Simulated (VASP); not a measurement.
# Ag: single point with PBE

The system is Ag, a slab with vacuum.

```
CELL_PARAMETERS angstrom
2.93228 0.00000 0.00000
-1.46614 2.53943 0.00000
0.00000 0.00000 16.00000
ATOMIC_POSITIONS crystal
Ag 0.00000 0.00000 0.50000
```

The slab is cut from a database's or a generator's crystal, which needn't be the stable form of the element.

```yaml
Program: VASP 6.6.1
Task: single point
Functional: PBE
Potentials_or_basis: VASP PAW PBE potentials, release 64 (Ag)
Cutoff: 520 eV
k_mesh: 14 × 14 × 1
Occupations: fermi-dirac, width 0.05 eV
Spin: no spin polarisation
Dipole_correction: yes
Further_INCAR_settings: ALGO = Normal; EDIFF = 1e-07; NBANDS = 12
```

```json
{
 "Band gap on the k mesh": "none (metal or under the smearing width)",
 "Work function of the upper face": "4.47 eV",
 "Work function of the lower face": "4.47 eV"
}
```

Levels at points of the mesh, in eV from the Fermi level:
```tsv
k point	band 4	band 5	band 6	band 7	band 8	band 9
(0.00, 0.00, 0.00)	-3.12	-2.95	-2.95	1.13	4.15	4.98
(0.50, 0.00, 0.00)	-3.14	-2.43	1.87	4.14	6.71	8.78
```

Wall time 29 s on 1 thread of Intel(R) Xeon(R) Platinum 8559C (Emerald Rapids), with other jobs on the host, peak memory 0.23 GiB.
